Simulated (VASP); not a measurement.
OSZICAR of a VASP run on InCl (space group Cmcm):

OSZICAR:
```
       N       E                     dE             d eps       ncg     rms          rms(c)
DAV:   1     0.298550554726E+03    0.29855E+03   -0.17307E+04  1296   0.164E+03
DAV:   2    -0.257428679504E+02   -0.32429E+03   -0.31856E+03  1416   0.410E+02
DAV:   3    -0.685465198598E+02   -0.42804E+02   -0.41963E+02  1744   0.157E+02
DAV:   4    -0.699230701360E+02   -0.13766E+01   -0.13757E+01  1544   0.335E+01
DAV:   5    -0.699816798910E+02   -0.58610E-01   -0.58607E-01  1936   0.580E+00    0.687E+00
DAV:   6    -0.643379914246E+02    0.56437E+01   -0.36835E+00  1792   0.283E+01    0.483E+00
DAV:   7    -0.601430318138E+02    0.41950E+01   -0.11756E+00  1312   0.101E+01    0.150E+00
DAV:   8    -0.609951588161E+02   -0.85213E+00   -0.84386E-01  1328   0.623E+00    0.134E+00
DAV:   9    -0.609864102507E+02    0.87486E-02   -0.14060E-01  1536   0.271E+00    0.917E-01
DAV:  10    -0.607317745801E+02    0.25464E+00   -0.12608E-01  1528   0.295E+00    0.601E-01
DAV:  11    -0.610159897335E+02   -0.28422E+00   -0.16615E-01  1488   0.374E+00    0.170E-01
DAV:  12    -0.610286469208E+02   -0.12657E-01   -0.63072E-02  1312   0.190E+00    0.379E-01
DAV:  13    -0.610364161560E+02   -0.77692E-02   -0.38026E-03  1768   0.514E-01    0.304E-01
DAV:  14    -0.610389241616E+02   -0.25080E-02   -0.40820E-04  1672   0.177E-01    0.259E-01
DAV:  15    -0.610444699103E+02   -0.55457E-02   -0.30522E-03  1512   0.526E-01    0.236E-01
DAV:  16    -0.610474315088E+02   -0.29616E-02   -0.77947E-03  1512   0.637E-01    0.397E-02
DAV:  17    -0.610480326524E+02   -0.60114E-03   -0.15810E-03  2024   0.306E-01    0.116E-01
DAV:  18    -0.610484448134E+02   -0.41216E-03   -0.14576E-04  1568   0.116E-01    0.994E-02
DAV:  19    -0.610483884230E+02    0.56390E-04   -0.11262E-05  1504   0.313E-02    0.101E-01
DAV:  20    -0.610485706423E+02   -0.18222E-03   -0.19360E-04  1736   0.154E-01    0.509E-02
DAV:  21    -0.610486572187E+02   -0.86576E-04   -0.19155E-04  1896   0.117E-01    0.167E-02
DAV:  22    -0.610486577654E+02   -0.54669E-06   -0.11106E-05  1576   0.301E-02    0.141E-02
DAV:  23    -0.610486584878E+02   -0.72232E-06   -0.11972E-06   944   0.124E-02
   1 F= -.61048658E+02 E0= -.61048658E+02  d E =-.610487E+02
       N       E                     dE             d eps       ncg     rms          rms(c)
DAV:   1    -0.614744281695E+02   -0.42577E+00   -0.12030E+01  1520   0.499E+01    0.392E+00
DAV:   2    -0.611144682523E+02    0.35996E+00   -0.88473E-01  1576   0.141E+01    0.146E+00
DAV:   3    -0.610525681903E+02    0.61900E-01   -0.24569E-01  1592   0.600E+00    0.594E-01
DAV:   4    -0.610666588538E+02   -0.14091E-01   -0.60654E-02  1512   0.186E+00    0.343E-01
DAV:   5    -0.610685571058E+02   -0.18983E-02   -0.75206E-03  1512   0.757E-01    0.103E-01
DAV:   6    -0.610693883503E+02   -0.83124E-03   -0.37235E-03  1344   0.532E-01    0.704E-02
DAV:   7    -0.610697501246E+02   -0.36177E-03   -0.13680E-03  1336   0.344E-01    0.400E-02
DAV:   8    -0.610700981668E+02   -0.34804E-03   -0.16625E-04  1432   0.104E-01    0.260E-02
DAV:   9    -0.610701766527E+02   -0.78486E-04   -0.12194E-04  1528   0.968E-02    0.135E-02
DAV:  10    -0.610701840255E+02   -0.73728E-05   -0.23001E-05  1680   0.325E-02    0.104E-02
DAV:  11    -0.610701744186E+02    0.96069E-05   -0.10452E-05  1504   0.335E-02    0.796E-03
DAV:  12    -0.610701822446E+02   -0.78260E-05   -0.20494E-06  1072   0.138E-02    0.391E-03
DAV:  13    -0.610701843161E+02   -0.20716E-05   -0.18342E-06   960   0.118E-02    0.119E-03
DAV:  14    -0.610701849118E+02   -0.59568E-06   -0.26010E-07   696   0.705E-03
   2 F= -.61070185E+02 E0= -.61070185E+02  d E =-.215264E-01
       N       E                     dE             d eps       ncg     rms          rms(c)
DAV:   1    -0.611373942777E+02   -0.67210E-01   -0.18981E+00  1504   0.193E+01    0.157E+00
DAV:   2    -0.610788888814E+02    0.58505E-01   -0.14668E-01  1576   0.546E+00    0.567E-01
DAV:   3    -0.610693604361E+02    0.95284E-02   -0.40612E-02  1624   0.239E+00    0.233E-01
DAV:   4    -0.610718318663E+02   -0.24714E-02   -0.78500E-03  1512   0.639E-01    0.140E-01
DAV:   5    -0.610717206430E+02    0.11122E-03   -0.86056E-04  1544   0.270E-01    0.483E-02
DAV:   6    -0.610718817100E+02   -0.16107E-03   -0.60919E-04  1416   0.217E-01    0.285E-02
DAV:   7    -0.610718730330E+02    0.86769E-05   -0.23805E-04  1336   0.148E-01    0.162E-02
DAV:   8    -0.610719684224E+02   -0.95389E-04   -0.42319E-05  1352   0.558E-02    0.915E-03
DAV:   9    -0.610719797549E+02   -0.11333E-04   -0.13616E-05  1440   0.346E-02    0.521E-03
DAV:  10    -0.610719811617E+02   -0.14068E-05   -0.38272E-06  1224   0.156E-02    0.321E-03
DAV:  11    -0.610719790451E+02    0.21166E-05   -0.14870E-06   880   0.162E-02    0.211E-03
DAV:  12    -0.610719808612E+02   -0.18161E-05   -0.55436E-07   864   0.883E-03    0.888E-04
DAV:  13    -0.610719809668E+02   -0.10562E-06   -0.11767E-07   648   0.378E-03
   3 F= -.61071981E+02 E0= -.61071981E+02  d E =-.233225E-01
       N       E                     dE             d eps       ncg     rms          rms(c)
DAV:   1    -0.610748050371E+02   -0.28242E-02   -0.40629E-01  1296   0.425E+00    0.420E-01
DAV:   2    -0.610743894388E+02    0.41560E-03   -0.23854E-02  1912   0.178E+00    0.210E-01
DAV:   3    -0.610740871859E+02    0.30225E-03   -0.16799E-03  1848   0.462E-01    0.111E-01
DAV:   4    -0.610737577591E+02    0.32943E-03   -0.88944E-04  1872   0.335E-01    0.365E-02
DAV:   5    -0.610737272726E+02    0.30486E-04   -0.59419E-04  1408   0.202E-01    0.313E-02
DAV:   6    -0.610738478946E+02   -0.12062E-03   -0.11738E-04  1312   0.866E-02    0.237E-02
DAV:   7    -0.610738318956E+02    0.15999E-04   -0.17263E-05  1464   0.342E-02    0.142E-02
DAV:   8    -0.610738485707E+02   -0.16675E-04   -0.21886E-05  1296   0.398E-02    0.378E-03
DAV:   9    -0.610738512136E+02   -0.26429E-05   -0.32831E-06  1264   0.137E-02    0.126E-03
DAV:  10    -0.610738512258E+02   -0.12205E-07   -0.62454E-07   808   0.715E-03
   4 F= -.61073851E+02 E0= -.61073851E+02  d E =-.187026E-02
       N       E                     dE             d eps       ncg     rms          rms(c)
DAV:   1    -0.610778622983E+02   -0.40111E-02   -0.10779E+00  1296   0.693E+00    0.691E-01
DAV:   2    -0.610767793325E+02    0.10830E-02   -0.63201E-02  1880   0.280E+00    0.343E-01
DAV:   3    -0.610759707721E+02    0.80856E-03   -0.43961E-03  1856   0.753E-01    0.180E-01
DAV:   4    -0.610750824782E+02    0.88829E-03   -0.23897E-03  1888   0.561E-01    0.600E-02
DAV:   5    -0.610750094692E+02    0.73009E-04   -0.15642E-03  1408   0.328E-01    0.519E-02
DAV:   6    -0.610753294863E+02   -0.32002E-03   -0.30954E-04  1304   0.140E-01    0.387E-02
DAV:   7    -0.610752810282E+02    0.48458E-04   -0.51628E-05  1424   0.595E-02    0.221E-02
DAV:   8    -0.610753317808E+02   -0.50753E-04   -0.61901E-05  1304   0.672E-02    0.632E-03
DAV:   9    -0.610753385085E+02   -0.67277E-05   -0.84619E-06  1496   0.223E-02    0.245E-03
DAV:  10    -0.610753384781E+02    0.30375E-07   -0.17300E-06   952   0.114E-02
   5 F= -.61075338E+02 E0= -.61075338E+02  d E =-.335751E-02
       N       E                     dE             d eps       ncg     rms          rms(c)
DAV:   1    -0.610755407231E+02   -0.20221E-03   -0.67324E-02  1296   0.173E+00    0.173E-01
DAV:   2    -0.610754749269E+02    0.65796E-04   -0.40018E-03  1920   0.746E-01    0.853E-02
DAV:   3    -0.610754248135E+02    0.50113E-04   -0.28475E-04  1816   0.186E-01    0.450E-02
DAV:   4    -0.610753691063E+02    0.55707E-04   -0.14333E-04  1872   0.133E-01    0.150E-02
DAV:   5    -0.610753651942E+02    0.39121E-05   -0.94585E-05  1424   0.809E-02    0.131E-02
DAV:   6    -0.610753838841E+02   -0.18690E-04   -0.18420E-05  1320   0.342E-02    0.987E-03
DAV:   7    -0.610753808573E+02    0.30267E-05   -0.30728E-06  1176   0.150E-02    0.489E-03
DAV:   8    -0.610753839531E+02   -0.30958E-05   -0.44305E-06  1320   0.178E-02    0.164E-03
DAV:   9    -0.610753843798E+02   -0.42665E-06   -0.44242E-07   720   0.568E-03
   6 F= -.61075384E+02 E0= -.61075384E+02  d E =-.340341E-02
       N       E                     dE             d eps       ncg     rms          rms(c)
DAV:   1    -0.610771310963E+02   -0.17471E-02   -0.10794E-01  1776   0.334E+00    0.265E-01
DAV:   2    -0.610757258230E+02    0.14053E-02   -0.51749E-03  1560   0.914E-01    0.101E-01
DAV:   3    -0.610754920360E+02    0.23379E-03   -0.15052E-03  1664   0.450E-01    0.490E-02
DAV:   4    -0.610754962105E+02   -0.41746E-05   -0.73644E-04  1296   0.201E-01    0.219E-02
DAV:   5    -0.610756085589E+02   -0.11235E-03   -0.22100E-04  1304   0.114E-01    0.123E-02
DAV:   6    -0.610756241034E+02   -0.15544E-04   -0.26630E-05  1336   0.423E-02    0.618E-03
DAV:   7    -0.610756183804E+02    0.57230E-05   -0.82273E-06  1312   0.285E-02    0.345E-03
DAV:   8    -0.610756262634E+02   -0.78830E-05   -0.35334E-06  1112   0.190E-02    0.163E-03
DAV:   9    -0.610756266703E+02   -0.40694E-06   -0.52609E-07   888   0.709E-03
   7 F= -.61075627E+02 E0= -.61075627E+02  d E =-.242291E-03
```

Q: Which electronic solver shows in the log?

A: It is blocked Davidson (ALGO = Normal, or the opening steps of other solvers). The INCAR had ALGO = Normal.

Q: Can the final energy be trusted as converged?

A: Self-consistency was reached. It stopped with EDIFF = 1E-6, NELM = 100, NSW = 60 and EDIFFG = -0.02 after 7 ionic steps (r2SCAN meta-GGA, plane waves, VASP's PBE PAW potentials (set 64)). Energy and stress use the plane-wave basis of the starting cell.

The structure comes from a computed database's InCl entry (Cmcm); how it stands against other phases isn't given here. This run relaxes it. Symmetry was kept, so distortions that lower it aren't found. The start is the result of an earlier pass.
